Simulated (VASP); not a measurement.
A convergence study with VASP on KNbO3 (space group P4mm): a few settings are varied, all else stays as given below, so the limit is that of these other settings.

```
KNbO3
1.0
    4.03303     0.00000     0.00000
    0.00000     4.03303     0.00000
    0.00000     0.00000     4.13084
K Nb O
1 1 3
Cartesian
  2.01652   2.01652   2.11521
  0.00000   0.00000   0.06163
  2.01652   0.00000   4.02402
  0.00000   2.01652   4.02402
  0.00000   0.00000   1.94831
```

Calculation: PBE GGA, VASP's PBE PAW potentials (set 64) (plane waves; VASP). The last row used: 400 eV cut-off, 6×6×6 Γ-centred mesh, Fermi-Dirac smearing of 0.020 eV, potentials K_sv Nb_sv O.

E is the energy extrapolated to zero smearing (the mean of the free energy and the energy without entropy), not the free energy. Gaps are read on the run's mesh, which can miss a band edge.

```tsv
setting	E (eV/atom)	pressure (GPa)	largest force (eV/Å)	gap on the mesh (eV)	irreducible k-points
SIGMA = 1.0	-7.6517	0.33	1.071	2.207	40
SIGMA = 0.5	[?]	[?]	[?]	[?]	40
SIGMA = 0.2	[?]	[?]	[?]	[?]	40
SIGMA = 0.1	-7.7834	-7.39	0.554	1.528	40
SIGMA = 0.02	-7.7834	-7.39	0.554	1.528	40
```

**Question.** Complete the blanks.

**Answer.** 
- SIGMA = 0.5, E (eV/atom): -7.7582
- SIGMA = 0.5, pressure (GPa): -6.25
- SIGMA = 0.5, largest force (eV/Å): 0.294
- SIGMA = 0.5, gap on the mesh (eV): 1.670
- SIGMA = 0.2, E (eV/atom): -7.7829
- SIGMA = 0.2, pressure (GPa): -7.37
- SIGMA = 0.2, largest force (eV/Å): 0.550
- SIGMA = 0.2, gap on the mesh (eV): 1.532

VASP warned of too few bands at SIGMA = 1.0.

Left out are rungs that failed or repeat a setting and relaxations that didn't move; long series are thinned to 24 rows.

The structure comes from a computed database's KNbO3 entry (space group no. 99); how it stands against other phases isn't given here. The cell was not relaxed at this level, forces remain on its atoms. At SIGMA = 1.0 the highest band is partly occupied, so that row would need more bands and isn't a pure effect of smearing.
